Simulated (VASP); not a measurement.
OSZICAR of a VASP run on C$_{62}$Ge:

File OSZICAR:
```
...
RMM:   6    -0.544490060180E+03    0.36155E-03   -0.60924E-03   642   0.154E-01    0.219E-01
RMM:   7    -0.544490386840E+03   -0.32666E-03   -0.13164E-03   649   0.863E-02    0.178E-01
RMM:   8    -0.544490158662E+03    0.22818E-03   -0.76524E-04   641   0.513E-02    0.536E-02
RMM:   9    -0.544490167253E+03   -0.85913E-05   -0.12453E-04   604   0.264E-02    0.326E-02
RMM:  10    -0.544490161683E+03    0.55703E-05   -0.39467E-05   445   0.125E-02
   8 F= -.54449016E+03 E0= -.54448325E+03  d E =-.101171E+01  mag=     1.0000
       N       E                     dE             d eps       ncg     rms          rms(c)
DAV:   1    -0.544492814803E+03   -0.26476E-02   -0.34342E-01   736   0.163E+00    0.126E-01
RMM:   2    -0.544493128356E+03   -0.31355E-03   -0.50988E-03   640   0.195E-01    0.701E-02
RMM:   3    -0.544493160002E+03   -0.31645E-04   -0.97707E-04   651   0.738E-02    0.417E-02
RMM:   4    -0.544493162592E+03   -0.25907E-05   -0.21002E-04   662   0.315E-02    0.314E-02
RMM:   5    -0.544493170272E+03   -0.76794E-05   -0.44624E-05   477   0.157E-02
   9 F= -.54449317E+03 E0= -.54448621E+03  d E =-.101472E+01  mag=     1.0000
       N       E                     dE             d eps       ncg     rms          rms(c)
DAV:   1    -0.544674083441E+03   -0.18092E+00   -0.70732E+01   656   0.238E+01    0.179E+00
RMM:   2    -0.544759736804E+03   -0.85653E-01   -0.11611E+00   640   0.304E+00    0.100E+00
RMM:   3    -0.544764673437E+03   -0.49366E-02   -0.18870E-01   651   0.110E+00    0.494E-01
RMM:   4    -0.544766269000E+03   -0.15956E-02   -0.33283E-02   653   0.437E-01    0.259E-01
RMM:   5    -0.544766972321E+03   -0.70332E-03   -0.75120E-03   658   0.200E-01    0.236E-01
RMM:   6    -0.544766946004E+03    0.26318E-04   -0.16759E-03   653   0.952E-02    0.123E-01
RMM:   7    -0.544766987632E+03   -0.41628E-04   -0.11853E-03   641   0.624E-02    0.116E-01
RMM:   8    -0.544766916209E+03    0.71423E-04   -0.19633E-04   637   0.328E-02    0.439E-02
RMM:   9    -0.544766910190E+03    0.60184E-05   -0.10512E-04   562   0.182E-02    0.314E-02
RMM:  10    -0.544766905893E+03    0.42972E-05   -0.22523E-05   410   0.101E-02
  10 F= -.54476691E+03 E0= -.54475769E+03  d E =-.273736E+00  mag=     1.0000
       N       E                     dE             d eps       ncg     rms          rms(c)
DAV:   1    -0.544806943372E+03   -0.40033E-01   -0.54494E+00   672   0.661E+00    0.487E-01
RMM:   2    -0.544813435896E+03   -0.64925E-02   -0.87774E-02   640   0.836E-01    0.276E-01
RMM:   3    -0.544813828469E+03   -0.39257E-03   -0.14513E-02   652   0.304E-01    0.135E-01
RMM:   4    -0.544813917973E+03   -0.89503E-04   -0.25386E-03   652   0.120E-01    0.728E-02
RMM:   5    -0.544814002785E+03   -0.84812E-04   -0.57158E-04   659   0.561E-02    0.654E-02
RMM:   6    -0.544813980932E+03    0.21853E-04   -0.16109E-04   637   0.278E-02    0.295E-02
RMM:   7    -0.544813989336E+03   -0.84046E-05   -0.68002E-05   526   0.169E-02
  11 F= -.54481399E+03 E0= -.54480530E+03  d E =-.320819E+00  mag=     1.0000
       N       E                     dE             d eps       ncg     rms          rms(c)
DAV:   1    -0.544878881748E+03   -0.64901E-01   -0.20606E+01   656   0.129E+01    0.112E+00
RMM:   2    -0.544897165967E+03   -0.18284E-01   -0.33629E-01   640   0.160E+00    0.560E-01
RMM:   3    -0.544903534618E+03   -0.63687E-02   -0.59156E-02   648   0.602E-01    0.618E-01
RMM:   4    -0.544901175266E+03    0.23594E-02   -0.12219E-02   654   0.245E-01    0.304E-01
RMM:   5    -0.544902309061E+03   -0.11338E-02   -0.95903E-03   642   0.191E-01    0.476E-01
RMM:   6    -0.544900627104E+03    0.16820E-02   -0.34930E-03   642   0.115E-01    0.115E-01
RMM:   7    -0.544900669744E+03   -0.42640E-04   -0.41259E-04   652   0.473E-02    0.629E-02
RMM:   8    -0.544900652384E+03    0.17360E-04   -0.15268E-04   628   0.253E-02    0.310E-02
RMM:   9    -0.544900650527E+03    0.18571E-05   -0.37827E-05   452   0.130E-02
  12 F= -.54490065E+03 E0= -.54488872E+03  d E =-.866612E-01  mag=     1.0000
       N       E                     dE             d eps       ncg     rms          rms(c)
DAV:   1    -0.544905174645E+03   -0.45223E-02   -0.78821E-01   688   0.253E+00    0.214E-01
RMM:   2    -0.544905862950E+03   -0.68831E-03   -0.12716E-02   640   0.312E-01    0.108E-01
RMM:   3    -0.544906093092E+03   -0.23014E-03   -0.22279E-03   648   0.117E-01    0.126E-01
RMM:   4    -0.544906006078E+03    0.87014E-04   -0.46147E-04   657   0.476E-02    0.590E-02
RMM:   5    -0.544906038970E+03   -0.32892E-04   -0.34766E-04   643   0.366E-02    0.808E-02
RMM:   6    -0.544905982647E+03    0.56324E-04   -0.85602E-05   574   0.196E-02    0.137E-02
RMM:   7    -0.544905984524E+03   -0.18772E-05   -0.14613E-05   403   0.831E-03
  13 F= -.54490598E+03 E0= -.54489454E+03  d E =-.919952E-01  mag=     1.0000
       N       E                     dE             d eps       ncg     rms          rms(c)
DAV:   1    -0.544920293384E+03   -0.14311E-01   -0.39461E+00   656   0.568E+00    0.761E-01
RMM:   2    -0.544920422920E+03   -0.12954E-03   -0.86304E-02   640   0.741E-01    0.320E-01
RMM:   3    -0.544924606578E+03   -0.41837E-02   -0.16239E-02   646   0.302E-01    0.523E-01
RMM:   4    -0.544922554758E+03    0.20518E-02   -0.44250E-03   645   0.136E-01    0.155E-01
RMM:   5    -0.544922768731E+03   -0.21397E-03   -0.24735E-03   643   0.100E-01    0.224E-01
RMM:   6    -0.544922388857E+03    0.37987E-03   -0.52226E-04   640   0.507E-02    0.460E-02
RMM:   7    -0.544922404095E+03   -0.15239E-04   -0.84980E-05   541   0.210E-02    0.245E-02
RMM:   8    -0.544922402567E+03    0.15281E-05   -0.28978E-05   420   0.102E-02
  14 F= -.54492240E+03 E0= -.54490914E+03  d E =-.164180E-01  mag=     1.0000
       N       E                     dE             d eps       ncg     rms          rms(c)
DAV:   1    -0.544923498281E+03   -0.10942E-02   -0.16851E-01   688   0.117E+00    0.154E-01
RMM:   2    -0.544923506670E+03   -0.83890E-05   -0.35977E-03   640   0.151E-01    0.655E-02
RMM:   3    -0.544923673848E+03   -0.16718E-03   -0.68120E-04   646   0.617E-02    0.108E-01
RMM:   4    -0.544923590180E+03    0.83668E-04   -0.18137E-04   643   0.280E-02    0.323E-02
RMM:   5    -0.544923597006E+03   -0.68253E-05   -0.96691E-05   598   0.202E-02
  15 F= -.54492360E+03 E0= -.54491078E+03  d E =-.176125E-01  mag=     1.0000
       N       E                     dE             d eps       ncg     rms          rms(c)
DAV:   1    -0.544927960549E+03   -0.43704E-02   -0.10127E+00   688   0.286E+00    0.352E-01
RMM:   2    -0.544928241003E+03   -0.28045E-03   -0.19969E-02   640   0.364E-01    0.151E-01
RMM:   3    -0.544929138036E+03   -0.89703E-03   -0.39862E-03   650   0.147E-01    0.262E-01
RMM:   4    -0.544928663021E+03    0.47502E-03   -0.10102E-03   643   0.661E-02    0.785E-02
RMM:   5    -0.544928707324E+03   -0.44303E-04   -0.65698E-04   642   0.519E-02    0.107E-01
RMM:   6    -0.544928619928E+03    0.87396E-04   -0.11248E-04   618   0.251E-02    0.199E-02
RMM:   7    -0.544928623426E+03   -0.34979E-05   -0.20400E-05   411   0.100E-02
  16 F= -.54492862E+03 E0= -.54491505E+03  d E =-.502642E-02  mag=     1.0000
       N       E                     dE             d eps       ncg     rms          rms(c)
DAV:   1    -0.544928655940E+03   -0.36012E-04   -0.64960E-03   752   0.230E-01    0.310E-02
RMM:   2    -0.544928654012E+03    0.19277E-05   -0.13804E-04   640   0.288E-02    0.140E-02
RMM:   3    -0.544928660427E+03   -0.64145E-05   -0.21320E-05   402   0.118E-02    0.198E-02
RMM:   4    -0.544928657609E+03    0.28174E-05   -0.68979E-06   362   0.525E-03
  17 F= -.54492866E+03 E0= -.54491512E+03  d E =-.506060E-02  mag=     1.0000
       N       E                     dE             d eps       ncg     rms          rms(c)
DAV:   1    -0.544929757352E+03   -0.10969E-02   -0.21136E-01   688   0.131E+00    0.260E-01
RMM:   2    -0.544929535773E+03    0.22158E-03   -0.75375E-03   640   0.203E-01    0.996E-02
RMM:   3    -0.544930050959E+03   -0.51519E-03   -0.14214E-03   644   0.873E-02    0.193E-01
RMM:   4    -0.544929774204E+03    0.27675E-03   -0.49985E-04   642   0.433E-02    0.442E-02
RMM:   5    -0.544929797265E+03   -0.23061E-04   -0.18051E-04   640   0.287E-02    0.622E-02
RMM:   6    -0.544929767031E+03    0.30235E-04   -0.32113E-05   424   0.132E-02    0.105E-02
RMM:   7    -0.544929767745E+03   -0.71454E-06   -0.55413E-06   389   0.562E-03
  18 F= -.54492977E+03 E0= -.54491589E+03  d E =-.111014E-02  mag=     1.0000
       N       E                     dE             d eps       ncg     rms          rms(c)
DAV:   1    -0.544929772964E+03   -0.59330E-05   -0.92140E-04   752   0.867E-02    0.186E-02
RMM:   2    -0.544929770972E+03    0.19918E-05   -0.36741E-05   432   0.134E-02    0.820E-03
RMM:   3    -0.544929773392E+03   -0.24198E-05   -0.59808E-06   364   0.594E-03    0.123E-02
RMM:   4    -0.544929772282E+03    0.11101E-05   -0.21865E-06   328   0.294E-03
  19 F= -.54492977E+03 E0= -.54491591E+03  d E =-.111467E-02  mag=     1.0000
       N       E                     dE             d eps       ncg     rms          rms(c)
DAV:   1    -0.544930244166E+03   -0.47077E-03   -0.82676E-02   680   0.819E-01    0.196E-01
RMM:   2    -0.544930080725E+03    0.16344E-03   -0.37573E-03   640   0.135E-01    0.722E-02
RMM:   3    -0.544930371782E+03   -0.29106E-03   -0.74676E-04   645   0.604E-02    0.149E-01
RMM:   4    -0.544930208102E+03    0.16368E-03   -0.29124E-04   634   0.318E-02    0.326E-02
RMM:   5    -0.544930221315E+03   -0.13213E-04   -0.93604E-05   589   0.207E-02    0.452E-02
RMM:   6    -0.544930204906E+03    0.16409E-04   -0.14710E-05   402   0.906E-03    0.656E-03
RMM:   7    -0.544930205412E+03   -0.50613E-06   -0.27788E-06   389   0.387E-03
  20 F= -.54493021E+03 E0= -.54491618E+03  d E =-.433130E-03  mag=     1.0000
```

Which electronic solver shows in the log?

Both blocked Davidson (DAV) and RMM-DIIS (RMM): each ionic step opens with Davidson and goes on with RMM-DIIS, as ALGO = Fast does. The INCAR had ALGO = Fast.

How was spin treated?

Collinear spin (ISPIN = 2): the summary line carries one mag value, 1.00 μB in the cell.

Can the final energy be trusted as converged?

Self-consistency was reached. It stopped with EDIFF = 1E-5, NELM = 100, NSW = 70 and EDIFFG = -0.03 after 20 ionic steps (PBE GGA, plane waves, VASP's PBE PAW potentials (set 64)).  The cell is charged, with a uniform compensating background. The supercell is sampled at Γ alone, which is coarse: total energies, pressure and levels can be off, energies of defects by several tenths of an eV.

The cell is a supercell with a defect, built from C (diamond): Ge_C-vac_C, charge -1. The total moment is imposed (NUPDOWN), so this need not be the lowest spin state.
